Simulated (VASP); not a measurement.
Given:

```xyz
2
Lattice="2.8673 0.0000 0.0000 0.0000 2.8673 0.0000 0.0000 0.0000 2.8673" Properties=species:S:1:pos:R:3 pbc="T T T"
Al     1.4336     1.4336     1.4336
Fe     0.0000     0.0000     0.0000
```

Method: PBE GGA, VASP's PBE PAW potentials (set 64) (plane waves; VASP). Run with 480 eV cut-off, 16×16×16 Γ-centred mesh, first-order Methfessel-Paxton smearing of 0.10 eV, potentials Al Fe.

Each row applies one change to this cell, which was relaxed at other settings and keeps the small stress of the first row; at a fixed cut-off the stress holds a Pulay part, so it need not integrate to ΔE exactly. Stress is in GPa, positive when the cell is compressed.

```json
[
 {"change": "none", "ΔE (meV/atom)": "0.0", "σxx": "0.31", "σyy": "0.31", "σzz": "0.31", "largest shear component, with its sign (GPa)": "0.00", "largest force (eV/Å)": "0.000"},
 {"change": "isotropic strain of +0.5 %", "ΔE (meV/atom)": "1.2", "σxx": "-2.32", "σyy": "-2.32", "σzz": "-2.32", "largest shear component, with its sign (GPa)": "0.00", "largest force (eV/Å)": "0.000"},
 {"change": "isotropic strain of -0.5 %", "ΔE (meV/atom)": "1.8", "σxx": "3.07", "σyy": "3.07", "σzz": "3.07", "largest shear component, with its sign (GPa)": "0.00", "largest force (eV/Å)": "0.000"},
 {"change": "isotropic strain of +1.0 %", "ΔE (meV/atom)": "5.2", "σxx": "-4.85", "σyy": "-4.85", "σzz": "-4.85", "largest shear component, with its sign (GPa)": "0.00", "largest force (eV/Å)": "0.000"},
 {"change": "isotropic strain of -1.0 %", "ΔE (meV/atom)": "6.8", "σxx": "6.09", "σyy": "6.09", "σzz": "6.09", "largest shear component, with its sign (GPa)": "0.00", "largest force (eV/Å)": "0.000"},
 {"change": "isotropic strain of +1.5 %", "ΔE (meV/atom)": "12.0", "σxx": "-7.14", "σyy": "-7.14", "σzz": "-7.14", "largest shear component, with its sign (GPa)": "0.00", "largest force (eV/Å)": "0.000"},
 {"change": "isotropic strain of -1.5 %", "ΔE (meV/atom)": "15.1", "σxx": "9.33", "σyy": "9.33", "σzz": "9.33", "largest shear component, with its sign (GPa)": "0.00", "largest force (eV/Å)": "0.000"},
 {"change": "isotropic strain of +2.0 %", "ΔE (meV/atom)": "21.4", "σxx": "-9.27", "σyy": "-9.27", "σzz": "-9.27", "largest shear component, with its sign (GPa)": "0.00", "largest force (eV/Å)": "0.000"},
 {"change": "isotropic strain of -2.0 %", "ΔE (meV/atom)": "26.8", "σxx": "12.78", "σyy": "12.78", "σzz": "12.78", "largest shear component, with its sign (GPa)": "0.00", "largest force (eV/Å)": "0.000"},
 {"change": "isotropic strain of +2.5 %", "ΔE (meV/atom)": "33.2", "σxx": "-11.25", "σyy": "-11.25", "σzz": "-11.25", "largest shear component, with its sign (GPa)": "0.00", "largest force (eV/Å)": "0.000"},
 {"change": "isotropic strain of -2.5 %", "ΔE (meV/atom)": "42.2", "σxx": "16.47", "σyy": "16.47", "σzz": "16.47", "largest shear component, with its sign (GPa)": "0.00", "largest force (eV/Å)": "0.000"},
 {"change": "isotropic strain of +3.0 %", "ΔE (meV/atom)": "47.4", "σxx": "-13.10", "σyy": "-13.10", "σzz": "-13.10", "largest shear component, with its sign (GPa)": "0.00", "largest force (eV/Å)": "0.000"},
 {"change": "isotropic strain of -3.0 %", "ΔE (meV/atom)": "61.4", "σxx": "20.41", "σyy": "20.41", "σzz": "20.41", "largest shear component, with its sign (GPa)": "0.00", "largest force (eV/Å)": "0.000"}
]
```

Failed runs are left out, and for metals the shear rows, which the mesh's noise covers.

The compound is FeAl in the CsCl type structure. The run is not spin-polarised, so no magnetic state was tried. The electron count is odd and the run is not spin-polarised, which forces a metal.
